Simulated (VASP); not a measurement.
These are PBE GGA, VASP's PBE PAW potentials (set 64) (plane waves; VASP 6.6.1) values and carry that method's errors.

The input files of a VASP run:

KPOINTS:
```
Automatic mesh
0
Gamma
7 7 7
0 0 0
```

### POSCAR
```
GaCo
1
    2.8472300000     0.0000000000     0.0000000000
    0.0000000000     2.8472300000     0.0000000000
    0.0000000000     0.0000000000     2.8472300000
Ga Co
1 1
Direct
  0.5003210000   0.4986290000   0.5047060000
 -0.0003210000   0.0013710000  -0.0047060000
```

**INCAR**
```
ALGO = Normal
EDIFF = 1E-6
ENCUT = 300
GGA = PE
ISIF = 2
ISMEAR = -1
ISPIN = 2
LASPH = .True.
LCHARG = .False.
LMAXMIX = 4
LORBIT = 11
LREAL = .False.
LWAVE = .False.
NELM = 100
PREC = Accurate
SIGMA = 0.1
SYSTEM = GaCo
```

POTCAR, in this order: Ga_d Co (PBE.64 set). Program: vasp_std. The INCAR's line for the spin-polarised start is left out here.

At this cut-off the stress carries a Pulay error, which pulls relaxed volumes low. The run has a spin-polarised start.

Predict the energy per atom (σ→0), cell moment, pressure, largest force, band gap (on the k-mesh).

| Property | Result |
|---|---|
| energy per atom (σ→0) | -5.228 eV/atom |
| cell moment | 0.00 μB |
| band gap (on the k-mesh) | none (metal, semimetal or under 0.01 eV) |
| pressure | 7.30 GPa |
| largest force | 0.203 eV/Å |

**OSZICAR**
```
...
DAV:  12    -0.104778326543E+02   -0.21671E-03   -0.68242E-04 17553   0.219E-01    0.749E-02
DAV:  13    -0.104778983160E+02   -0.65662E-04   -0.13497E-04 16513   0.980E-02    0.345E-02
DAV:  14    -0.104779285607E+02   -0.30245E-04   -0.63191E-05 14733   0.663E-02    0.269E-02
DAV:  15    -0.104779531897E+02   -0.24629E-04   -0.22991E-04 14496   0.120E-01    0.114E-02
DAV:  16    -0.104779612351E+02   -0.80454E-05   -0.30300E-05 15765   0.419E-02    0.541E-03
DAV:  17    -0.104779628643E+02   -0.16292E-05   -0.87785E-06 10235   0.232E-02    0.207E-03
DAV:  18    -0.104779633080E+02   -0.44368E-06   -0.60978E-07  6133   0.819E-03
   1 F= -.10477963E+02 E0= -.10456675E+02  d E =-.425764E-01  mag=     0.0000
```

The structure comes from a computed database's GaCo entry; how it stands against other phases isn't given here. The cell was not relaxed at this level, atoms are displaced from their ideal sites. The k-mesh is coarse (spacing up to 0.32 per Å, 2π included), so the numbers may not be converged in it.
